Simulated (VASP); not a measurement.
# Zr2CCl2 in VASP: a series of runs

The runs below take Zr2CCl2 through single point, with PBE+D3(BJ).

All numbers are computed with VASP 6.6.1; they aren't measurements. Logs are shortened: lines on timing, memory, paths and dates and some standing lists are left out, and cuts for length are marked.

## (1) The slab as given

The cell holds a slab with vacuum, 5 atoms: a = 3.319 Å, b = 3.319 Å, c = 36.362 Å, α = 90.00°, β = 90.00°, γ = 120.00°.

The cell was built by a generator and needn't be a form met in nature.

## (2) Single point, PBE+D3(BJ)

Contents of INCAR:

```
SYSTEM = Zr2CCl2
  PREC = Accurate
  ENCUT = 520
  EDIFF = 1E-6
  ISMEAR = 0
  SIGMA = 0.1
  LREAL = .FALSE.
  LASPH = .TRUE.
  NELM = 100
  ALGO = Fast
  ISIF = 2
  LWAVE = .FALSE.
  LCHARG = .FALSE.
  LDIPOL = .TRUE.
  IDIPOL = 3
  DIPOL = 0.5 0.5 0.468
  GGA = PE
  IVDW = 12
  NBANDS = 29
```

Contents of KPOINTS:

```
Automatic mesh
0
G
  12 12 1
  0 0 0
```

Contents of POSCAR:

```
Zr2CCl2
1.0
    3.3190000000      0.0000000000      0.0000000000
   -1.6595000000      2.8743383152      0.0000000000
    0.0000000000      0.0000000000     36.3616797528
Zr C Cl
2 1 2
Direct
    0.3333333333      0.6666666667      0.5021296965
    0.6666666667      0.3333333333      0.4329206156
    0.0000000000      0.0000000000      0.4675251560
    0.6666666667      0.3333333333      0.5539485562
    0.3333333333      0.6666666667      0.3811017559
```

Potentials or basis: VASP PAW PBE potentials, release 64 (Zr_sv, C, Cl).

On the command line:

```
cat potpaw_PBE.64/Zr_sv/POTCAR potpaw_PBE.64/C/POTCAR potpaw_PBE.64/Cl/POTCAR > POTCAR
mpirun -np 1 vasp_std > vasp.out
```

OUTCAR:

```text
SYSTEM = Zr2CCl2
   PREC = Accurate
   ENCUT = 520
   EDIFF = 1E-6
   ISMEAR = 0
   LREAL = .FALSE.
   LASPH = .TRUE.
   NELM = 100
   ISIF = 2
   GGA = PE
   IVDW = 12
 IVDW          = 12

 ion  position               nearest neighbor table
   1  0.333  0.667  0.502-   3 2.29   3 2.29   3 2.29   4 2.69   4 2.69   4 2.69   2 3.16   2 3.16
                             2 3.16
   2  0.667  0.333  0.433-   3 2.29   3 2.29   3 2.29   5 2.69   5 2.69   5 2.69   1 3.16   1 3.16
                             1 3.16
   3  0.000  0.000  0.468-   2 2.29   2 2.29   2 2.29   1 2.29   1 2.29   1 2.29
   4  0.667  0.333  0.554-   1 2.69   1 2.69   1 2.69
   5  0.333  0.667  0.381-   2 2.69   2 2.69   2 2.69

  LATTYP: Found a hexagonal cell.
 ALAT       =     3.3190000000
 C/A-ratio  =    10.9556130620

  Lattice vectors:

 A1 = (   3.3190000000,   0.0000000000,   0.0000000000)
 A2 = (  -1.6595000000,   2.8743383152,   0.0000000000)
 A3 = (   0.0000000000,   0.0000000000,  36.3616797528)

Analysis of symmetry for initial positions (statically):
=====================================================================
 Subroutine PRICEL returns:
 Original cell was already a primitive cell.

 Routine SETGRP: Setting up the symmetry group for a
 hexagonal supercell.

 Subroutine GETGRP returns: Found 12 space group operations
 (whereof  6 operations were pure point group operations)
 out of a pool of 24 trial point group operations.

The static configuration has the point symmetry C_3v.
 The point group associated with its full space group is D_3d.

Analysis of symmetry for dynamics (positions and initial velocities):
=====================================================================
 Subroutine PRICEL returns:
 Original cell was already a primitive cell.

 Routine SETGRP: Setting up the symmetry group for a
 hexagonal supercell.

 Subroutine GETGRP returns: Found 12 space group operations
 (whereof  6 operations were pure point group operations)
 out of a pool of 24 trial point group operations.

The dynamic configuration has the point symmetry C_3v.
 The point group associated with its full space group is D_3d.

 Subroutine INISYM returns: Found 12 space group operations
 (whereof  6 operations are pure point group operations),
 and found     1 'primitive' translations

----------------------------------------------------------------------------------------

                                     Primitive cell

  volume of cell :     346.8878

  direct lattice vectors                    reciprocal lattice vectors
[... 98 lines left out ...]
   NELECT =      42.0000    total number of electrons
   NUPDOWN=      -1.0000    fix difference up-down
   EMIN   =  10.00;   EMAX   =-10.00  energy-range for DOS
   EFERMI =   0.00;   METHOD = LEGACY
   ISMEAR =     0;   SIGMA  =   0.10  broadening in eV -4-tet -1-fermi 0-gaus
   EFERMI_NEDOS =   21; number of points for ismear=-14 and -15
   IALGO  =     68    algorithm
   IMIX   =      4    mixing-type and parameters
     AMIX     =   0.40;   BMIX     =  1.00
     AMIX_MAG =   1.60;   BMIX_MAG =  1.00
  volume/ion in A,a.u.               =      69.38       468.18
  Fermi-wavevector in a.u.,A,eV,Ry     =   0.809894  1.530478  8.924448  0.655928
  Thomas-Fermi vector in A             =   1.918969
   LORBIT       =      0    0 simple, 1 ext, 2 COOP (PROOUT), +10 PAW based schemes
   GGA     = PE    functional components
   LHFCALC =     F    Hartree Fock is set to
   AEXX    =    0.0000 exact exchange contribution
   IVDW    =    12    specifies the selected vdW correction
   LEPSILON=     F    determine dielectric tensor
   LRPA    =     F    only Hartree local field effects (RPA)
 non-spin polarized calculation
 RMM-DIIS sequential band-by-band and
 Gauss-broadening in eV      SIGMA  =   0.10
  energy-cutoff  :      520.00
  volume of cell :      346.89
 maximum number of plane-waves:      9384
 NGX is ok and might be reduce to    28
   NGX = 13   NGY = 13   NGZ =135

 number of electron      42.0000001 magnetization

 dipolmoment           0.000000      0.000000     -0.000002 electrons x Angstroem

 Free energy of the ion-electron system (eV)
  ---------------------------------------------------
  ext. energy  EPLUGINS =         0.00000000
  ---------------------------------------------------
  free energy    TOTEN  =       -37.28862616 eV

  energy without entropy =      -37.27884769  energy(sigma->0) =      -37.28373693

 E-fermi :  -1.2971     XC(G=0):  -2.9622

 val. band max:       -1.3467837602   @ k =   0.0000   0.0000   0.0000
 cond. band min:      -1.2786730968   @ k =   0.0833   0.0833   0.0000
 fundamental gap:      0.0681106634
 Fermi energy:        -1.2971002946

 k-point     1 :       0.0000    0.0000    0.0000
  band No.  band energies     occupation
      1     -50.5419      2.00000
      2     -50.4537      2.00000
      3     -29.0168      2.00000
      4     -28.4265      2.00000
      5     -28.3199      2.00000
      6     -28.3199      2.00000
[... 597 lines left out ...]
     28       3.8712      0.00000
     29       4.0924      0.00000

------------------------ aborting loop because EDIFF is reached ----------------------------------------

 vacuum level on the upper side and lower side of the slab       (xc-potential included)        -0.123        -0.125

 Edisp (eV)   -1.47617

 E8    (eV) :    -0.6783

  FORCE on cell =-STRESS in cart. coord.  units (eV):
  Direction    XX          YY          ZZ          XY          YZ          ZX
  --------------------------------------------------------------------------------------
  -------------------------------------------------------------------------------------
  Total       2.13337     2.13337    -3.50798     0.00000     0.00000    -0.00000
  in kB       9.85343     9.85343   -16.20237     0.00000     0.00000    -0.00000
  external pressure =        1.17 kB  Pullay stress =        0.00 kB

 VOLUME and BASIS-vectors are now :
 -----------------------------------------------------------------------------
  energy-cutoff  :      520.00
  volume of cell :      346.89
      direct lattice vectors                 reciprocal lattice vectors
     3.319000000  0.000000000  0.000000000     0.301295571  0.173953079  0.000000000
    -1.659500000  2.874338315  0.000000000     0.000000000  0.347906158  0.000000000
     0.000000000  0.000000000 36.361679753     0.000000000  0.000000000  0.027501480

 POSITION                                       TOTAL-FORCE (eV/Angst)
 -----------------------------------------------------------------------------------
     -0.00000      1.91623     18.25828         0.000000     -0.000000     -0.081377
      1.65950      0.95811     15.74172        -0.000000      0.000000      0.081377
      0.00000      0.00000     17.00000        -0.000000     -0.000000     -0.000000
      1.65950      0.95811     20.14250        -0.000000      0.000000     -0.519250
     -0.00000      1.91623     13.85750         0.000000     -0.000000      0.519250
 -----------------------------------------------------------------------------------
    total drift:                                0.000000     -0.000000     -0.000050

  FREE ENERGIE OF THE ION-ELECTRON SYSTEM (eV)
  ---------------------------------------------------
  free  energy   TOTEN  =       -38.7648003872 eV

  energy  without entropy=      -38.7550219252  energy(sigma->0) =      -38.75991116

 vacuum level on the upper side and lower side of the slab         3.040         3.039
```

stdout:

```text
POSCAR found type information on POSCAR ZrC Cl
 POSCAR found :  3 types and       5 ions
 scaLAPACK will be used
 LDA part: xc-table for (Slater+PW92), standard interpolation
 POSCAR, INCAR and KPOINTS ok, starting setup
 FFT: planning ... GRIDC
 FFT: planning ... GRID_SOFT
 FFT: planning ... GRID
 WAVECAR not read
 entering main loop
WARNING in EDDRMM: call to ZHEGV failed, returncode =   6  3     19
WARNING in EDDRMM: call to ZHEGV failed, returncode =   8  4     17
WARNING in EDDRMM: call to ZHEGV failed, returncode =   8  4     15
WARNING in EDDRMM: call to ZHEGV failed, returncode =   8  4      8
WARNING in EDDRMM: call to ZHEGV failed, returncode =   6  3     24
WARNING in EDDRMM: call to ZHEGV failed, returncode =   8  4     25
```

Wall time 10 min (1 thread of Intel Xeon Platinum 8259CL at 2.50GHz (Skylake/Cascade Lake), shared host); peak memory 0.6 GiB.

What came out:

```
Free energy                : -38.7648 eV
Largest force              : 0.519 eV/Å
Band gap on the k mesh     : none (metal or under the smearing width)
Dispersion energy per atom : -0.295 eV
```

Forces in eV/Å, atoms in the order of the input:
```
Zr   0.000  0.000 -0.081
Zr   0.000  0.000  0.081
C    0.000  0.000  0.000
Cl   0.000  0.000 -0.519
Cl   0.000  0.000  0.519
```

## (3) Single point, PBE+D3(BJ)

This run uses another cell than the first one, of 73.23 Å³/atom, 1.056 times its volume.

Contents of INCAR:

```
SYSTEM = Zr2CCl2
PREC     = Accurate       ! precision mode
ENCUT    = 520            ! plane-wave cutoff, eV
EDIFF    = 1E-6           ! SCF threshold, eV
ISMEAR   = 0              ! smearing method
SIGMA    = 0.1            ! smearing width, eV
LREAL    = .False.        ! projectors in reciprocal space
LASPH    = .True.         ! aspherical terms in the spheres
NELM     = 100            ! most SCF steps
ALGO     = Fast           ! electronic algorithm
ISIF     = 2              ! what is computed and relaxed
LWAVE    = .False.        ! write WAVECAR
LCHARG   = .False.        ! write CHGCAR
LDIPOL   = .True.       
IDIPOL   = 3            
DIPOL    = 0.5 0.5 0.468
GGA      = PE             ! functional
IVDW     = 12             ! dispersion correction
NBANDS   = 29             ! bands
```

Contents of KPOINTS:

```
regular mesh
0
Gamma
  12 12 1
  0 0 0
```

Contents of POSCAR:

```
Zr2CCl2
1.0
    3.4100000000      0.0000000000      0.0000000000
   -1.7050000000      2.9531466269      0.0000000000
    0.0000000000      0.0000000000     36.3616797528
Zr C Cl
2 1 2
Direct
    0.3333333333      0.6666666667      0.5009899765
    0.6666666667      0.3333333333      0.4340603355
    0.0000000000      0.0000000000      0.4675251560
    0.6666666667      0.3333333333      0.5511021530
    0.3333333333      0.6666666667      0.3839481590
```

Potentials or basis: VASP PAW PBE potentials, release 64 (Zr_sv, C, Cl).

On the command line:

```
cat potpaw_PBE.64/Zr_sv/POTCAR potpaw_PBE.64/C/POTCAR potpaw_PBE.64/Cl/POTCAR > POTCAR
mpirun -np 1 vasp_std > vasp.out
```

OUTCAR:

```text
SYSTEM = Zr2CCl2
   PREC = Accurate
   ENCUT = 520
   EDIFF = 1E-6
   ISMEAR = 0
   LREAL = .False.
   LASPH = .True.
   NELM = 100
   ISIF = 2
   GGA = PE
   IVDW = 12
 IVDW          = 12

 ion  position               nearest neighbor table
   1  0.333  0.667  0.501-   3 2.31   3 2.31   3 2.31   4 2.68   4 2.68   4 2.68   2 3.13   2 3.13
                             2 3.13
   2  0.667  0.333  0.434-   3 2.31   3 2.31   3 2.31   5 2.68   5 2.68   5 2.68   1 3.13   1 3.13
                             1 3.13
   3  0.000  0.000  0.468-   1 2.31   2 2.31   1 2.31   2 2.31   2 2.31   1 2.31
   4  0.667  0.333  0.551-   1 2.68   1 2.68   1 2.68
   5  0.333  0.667  0.384-   2 2.68   2 2.68   2 2.68

  LATTYP: Found a hexagonal cell.
 ALAT       =     3.4100000000
 C/A-ratio  =    10.6632491944

  Lattice vectors:

 A1 = (   3.4100000000,   0.0000000000,   0.0000000000)
 A2 = (  -1.7050000000,   2.9531466269,   0.0000000000)
 A3 = (   0.0000000000,   0.0000000000,  36.3616797528)

Analysis of symmetry for initial positions (statically):
=====================================================================
 Subroutine PRICEL returns:
 Original cell was already a primitive cell.

 Routine SETGRP: Setting up the symmetry group for a
 hexagonal supercell.

 Subroutine GETGRP returns: Found 12 space group operations
 (whereof  6 operations were pure point group operations)
 out of a pool of 24 trial point group operations.

The static configuration has the point symmetry C_3v.
 The point group associated with its full space group is D_3d.

Analysis of symmetry for dynamics (positions and initial velocities):
=====================================================================
 Subroutine PRICEL returns:
 Original cell was already a primitive cell.

 Routine SETGRP: Setting up the symmetry group for a
 hexagonal supercell.

 Subroutine GETGRP returns: Found 12 space group operations
 (whereof  6 operations were pure point group operations)
 out of a pool of 24 trial point group operations.

The dynamic configuration has the point symmetry C_3v.
 The point group associated with its full space group is D_3d.

[... 129 lines left out ...]
 non-spin polarized calculation
 RMM-DIIS sequential band-by-band and
 Gauss-broadening in eV      SIGMA  =   0.10
  energy-cutoff  :      520.00
  volume of cell :      366.17
 maximum number of plane-waves:      9917
 NGX is ok and might be reduce to    28
   NGX = 13   NGY = 13   NGZ =135

 number of electron      41.9999999 magnetization

 dipolmoment           0.000000      0.000000     -0.000003 electrons x Angstroem

 Free energy of the ion-electron system (eV)
  ---------------------------------------------------
  ext. energy  EPLUGINS =         0.00000000
  ---------------------------------------------------
  free energy    TOTEN  =       -37.48333794 eV

  energy without entropy =      -37.47845466  energy(sigma->0) =      -37.48089630

 E-fermi :  -1.3455     XC(G=0):  -2.8587

 val. band max:       -1.4734569324   @ k =   0.0833   0.0000   0.0000
 cond. band min:      -1.3295721063   @ k =   0.1667   0.1667   0.0000
 fundamental gap:      0.1438848260
 Fermi energy:        -1.3455268958

 k-point     1 :       0.0000    0.0000    0.0000
  band No.  band energies     occupation
      1     -50.7035      2.00000
      2     -50.6063      2.00000
      3     -29.1633      2.00000
      4     -28.5749      2.00000
      5     -28.5346      2.00000
      6     -28.5346      2.00000
[... 597 lines left out ...]
     28       3.6897      0.00000
     29       3.7066      0.00000

------------------------ aborting loop because EDIFF is reached ----------------------------------------

 vacuum level on the upper side and lower side of the slab       (xc-potential included)        -0.130        -0.134

 Edisp (eV)   -1.42124

 E8    (eV) :    -0.6530

  FORCE on cell =-STRESS in cart. coord.  units (eV):
  Direction    XX          YY          ZZ          XY          YZ          ZX
  --------------------------------------------------------------------------------------
  -------------------------------------------------------------------------------------
  Total      -0.72031    -0.72031    -2.10439     0.00000     0.00000     0.00000
  in kB      -3.15172    -3.15172    -9.20776     0.00000     0.00000     0.00000
  external pressure =       -5.17 kB  Pullay stress =        0.00 kB

 VOLUME and BASIS-vectors are now :
 -----------------------------------------------------------------------------
  energy-cutoff  :      520.00
  volume of cell :      366.17
      direct lattice vectors                 reciprocal lattice vectors
     3.410000000  0.000000000  0.000000000     0.293255132  0.169310929  0.000000000
    -1.705000000  2.953146627  0.000000000     0.000000000  0.338621859  0.000000000
     0.000000000  0.000000000 36.361679753     0.000000000  0.000000000  0.027501480

 POSITION                                       TOTAL-FORCE (eV/Angst)
 -----------------------------------------------------------------------------------
     -0.00000      1.96876     18.21684        -0.000000      0.000000     -0.206542
      1.70500      0.98438     15.78316         0.000000     -0.000000      0.206542
      0.00000      0.00000     17.00000        -0.000000      0.000000      0.000000
      1.70500      0.98438     20.03900         0.000000     -0.000000     -0.257159
     -0.00000      1.96876     13.96100        -0.000000      0.000000      0.257159
 -----------------------------------------------------------------------------------
    total drift:                                0.000000      0.000000     -0.000068

  FREE ENERGIE OF THE ION-ELECTRON SYSTEM (eV)
  ---------------------------------------------------
  free  energy   TOTEN  =       -38.9045804690 eV

  energy  without entropy=      -38.8996971861  energy(sigma->0) =      -38.90213883

 vacuum level on the upper side and lower side of the slab         2.869         2.866
```

stdout:

```text
POSCAR found type information on POSCAR ZrC Cl
 POSCAR found :  3 types and       5 ions
 scaLAPACK will be used
 LDA part: xc-table for (Slater+PW92), standard interpolation
 POSCAR, INCAR and KPOINTS ok, starting setup
 FFT: planning ... GRIDC
 FFT: planning ... GRID_SOFT
 FFT: planning ... GRID
 WAVECAR not read
 entering main loop
WARNING in EDDRMM: call to ZHEGV failed, returncode =   6  3      7
WARNING in EDDRMM: call to ZHEGV failed, returncode =   8  4     17
WARNING in EDDRMM: call to ZHEGV failed, returncode =   6  3     14
```

It took 9 min on 1 thread of Intel Xeon Platinum 8259CL at 2.50GHz (Skylake/Cascade Lake), shared host; peak memory 0.61 GiB.

Results:

```yaml
Free_energy: -38.9046 eV
Largest_force: 0.257 eV/Å
Band_gap_on_the_k_mesh: none (metal or under the smearing width)
Dispersion_energy_per_atom: -0.284 eV
```

Forces in eV/Å, atoms in the order of the input:
```
Zr   0.000  0.000 -0.207
Zr   0.000  0.000  0.207
C    0.000  0.000  0.000
Cl   0.000  0.000 -0.257
Cl   0.000  0.000  0.257
```
